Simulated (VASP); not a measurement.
All values below come from PBE GGA, VASP's PBE PAW potentials (set 64) (plane waves; VASP).

A VASP calculation is set up with these files.

### POSCAR
```
NaCl
1
    0.0000000000     2.8726305929     2.8726305929
    2.8726305929     0.0000000000     2.8726305929
    2.8726305929     2.8726305929     0.0000000000
Na Cl
1 1
Direct
  0.0000000000   0.0000000000   0.0000000000
  0.5000000000   0.5000000000   0.5000000000
```

File KPOINTS:
```
Automatic
0
G
 8 8 8
```

INCAR:
```
# general
SYSTEM = NaCl
PREC   = Accurate
ENCUT  = 520
LREAL  = .FALSE.
LASPH  = .TRUE.

# electronic loop
EDIFF  = 1E-7
NELM   = 100
ALGO   = Normal

# smearing
ISMEAR = 0
SIGMA  = 0.05

# functional
GGA    = PE

# ions
ISIF   = 2

# output
LWAVE  = .FALSE.
LCHARG = .FALSE.
```

POTCAR, in this order: Na_pv Cl (PBE.64 set). Program: vasp_std.

What VASP printed:

**OUTCAR**
```
 ion  position               nearest neighbor table
   1  0.000  0.000  0.000-
   2  0.500  0.500  0.500-
  LATTYP: Found a face centered cubic cell.
 ALAT       =     5.7452611858
 Subroutine PRICEL returns:
 Original cell was already a primitive cell.
 Subroutine GETGRP returns: Found 48 space group operations
The static configuration has the point symmetry O_h .
The dynamic configuration has the point symmetry O_h .
 Subroutine INISYM returns: Found 48 space group operations
 Subroutine IBZKPT returns following result:
 Found     29 irreducible k-points:

 Following reciprocal coordinates:
            Coordinates               Weight
  0.000000  0.000000  0.000000      1.000000
  0.125000  0.000000  0.000000      8.000000
  0.250000  0.000000  0.000000      8.000000
  0.375000  0.000000  0.000000      8.000000
  0.500000  0.000000  0.000000      4.000000
  0.125000  0.125000  0.000000      6.000000
  0.250000  0.125000  0.000000     24.000000
  0.375000  0.125000  0.000000     24.000000
  0.500000  0.125000  0.000000     24.000000
 -0.375000  0.125000  0.000000     24.000000
 -0.250000  0.125000  0.000000     24.000000
 -0.125000  0.125000  0.000000     12.000000
  0.250000  0.250000  0.000000      6.000000
  0.375000  0.250000  0.000000     24.000000
  0.500000  0.250000  0.000000     24.000000
 -0.375000  0.250000  0.000000     24.000000
 -0.250000  0.250000  0.000000     12.000000
  0.375000  0.375000  0.000000      6.000000
  0.500000  0.375000  0.000000     24.000000
 -0.375000  0.375000  0.000000     12.000000
  0.500000  0.500000  0.000000      3.000000
  0.375000  0.250000  0.125000     24.000000
  0.500000  0.250000  0.125000     48.000000
 -0.375000  0.250000  0.125000     24.000000
  0.500000  0.375000  0.125000     24.000000
 -0.375000  0.375000  0.125000     48.000000
 -0.250000  0.375000  0.125000     24.000000
 -0.375000  0.500000  0.125000     12.000000
 -0.250000  0.500000  0.250000      6.000000
   k-points           NKPTS =     29   k-points in BZ     NKDIM =     29   number of bands    NBANDS=     11
   number of dos      NEDOS =    301   number of ions     NIONS =      2
   total plane-waves  NPLWV =  27000
   dimension x,y,z NGX =    30 NGY =   30 NGZ =   30
   dimension x,y,z NGXF=    60 NGYF=   60 NGZF=   60
   ions per type =               1   1
   PREC   = accura    normal or accurate (medium, high low for compatibility)
   ISTART =      0    job   : 0-new  1-cont  2-samecut
   ICHARG =      2    charge: 1-file 2-atom 10-const
   ISPIN  =      1    spin polarized calculation?
   LNONCOLLINEAR =      F non collinear calculations
   LSORBIT =      F    spin-orbit coupling
   INIWAV =      1    electr: 0-lowe 1-rand  2-diag
   ENCUT  =  520.0 eV  38.22 Ry    6.18 a.u.   7.55  7.55  7.55*2*pi/ulx,y,z
   NELM   =    100;   NELMIN=  2; NELMDL= -5     # of ELM steps
   EDIFF  = 0.1E-06   stopping-criterion for ELM
   LREAL  =      F    real-space projection
   NLSPLINE    = F    spline interpolate recip. space projectors
   LMAXMIX     =    2 max onsite mixed and CHGCAR
   VOSKOWN=      0    Vosko Wilk Nusair interpolation
   EDIFFG = 0.1E-05   stopping-criterion for IOM
   NSW    =      0    number of steps for IOM
   NBLOCK =      1;   KBLOCK =      1    inner block; outer block
   IBRION =     -1    ionic relax: 0-MD 1-quasi-New 2-CG
   NFREE  =      0    steps in history (QN), initial steepest desc. (CG)
   ISIF   =      2    stress and relaxation
   ISYM   =      2    0-nonsym 1-usesym 2-fastsym
   TEIN   =    0.0    initial temperature
   TEBEG  =    0.0;   TEEND  =   0.0 temperature during run
   SMASS  =  -3.00    Nose mass-parameter (am)
...
```

File OSZICAR:
```
       N       E                     dE             d eps       ncg     rms          rms(c)
DAV:   1     0.937355139197E+02    0.93736E+02   -0.75181E+03   641   0.128E+03
DAV:   2     0.181271758812E+01   -0.91923E+02   -0.85123E+02   769   0.268E+02
DAV:   3    -0.678988447451E+01   -0.86026E+01   -0.85478E+01   776   0.803E+01
DAV:   4    -0.698134359518E+01   -0.19146E+00   -0.19131E+00   716   0.135E+01
DAV:   5    -0.698590360096E+01   -0.45600E-02   -0.45597E-02   830   0.205E+00    0.214E+00
DAV:   6    -0.678167765551E+01    0.20423E+00   -0.41776E-01   734   0.418E+00    0.160E+00
DAV:   7    -0.676957753310E+01    0.12100E-01   -0.93862E-02   773   0.202E+00    0.108E+00
DAV:   8    -0.677567630982E+01   -0.60988E-02   -0.10553E-02   665   0.107E+00    0.253E-01
DAV:   9    -0.677562407940E+01    0.52230E-04   -0.20471E-04   782   0.139E-01    0.145E-01
DAV:  10    -0.677579863681E+01   -0.17456E-03   -0.39338E-04   668   0.164E-01    0.586E-02
DAV:  11    -0.677578879349E+01    0.98433E-05   -0.21609E-05   743   0.423E-02    0.134E-02
DAV:  12    -0.677578904529E+01   -0.25180E-06   -0.23102E-06   674   0.145E-02    0.189E-03
DAV:  13    -0.677578952864E+01   -0.48335E-06   -0.29020E-07   680   0.413E-03    0.150E-03
DAV:  14    -0.677578940199E+01    0.12665E-06   -0.17310E-08   433   0.898E-04    0.474E-04
DAV:  15    -0.677578939809E+01    0.38947E-08   -0.97590E-10   349   0.390E-04
   1 F= -.67757894E+01 E0= -.67757894E+01  d E =-.268032E-18
```

File OUTCAR:
```
------------------------ aborting loop because EDIFF is reached ----------------------------------------
  FORCE on cell =-STRESS in cart. coord.  units (eV):
  Direction    XX          YY          ZZ          XY          YZ          ZX
  --------------------------------------------------------------------------------------
  Total       -0.1803491     -0.1803491     -0.1803491      0.0000000     -0.0000000      0.0000000
  in kB       -6.0947418     -6.0947418     -6.0947418      0.0000000     -0.0000000      0.0000000
  external PRESSURE =      -6.0947418 kB  Pullay stress =       0.0000000 kB
  volume of cell :       47.41
      direct lattice vectors                 reciprocal lattice vectors
     0.000000000  2.872630593  2.872630593    -0.174056491  0.174056491  0.174056491
     2.872630593  0.000000000  2.872630593     0.174056491 -0.174056491  0.174056491
     2.872630593  2.872630593  0.000000000     0.174056491  0.174056491 -0.174056491
  FREE ENERGIE OF THE ION-ELECTRON SYSTEM (eV)
  ---------------------------------------------------
  free  energy   TOTEN  =        -6.7757893981 eV

  energy  without entropy=       -6.7757893981  energy(sigma->0) =       -6.77578940
```
(Selected blocks of OUTCAR.)

The compound is NaCl in the rock salt structure. This cell is one point of a volume scan, at 1.03 of the reference volume.
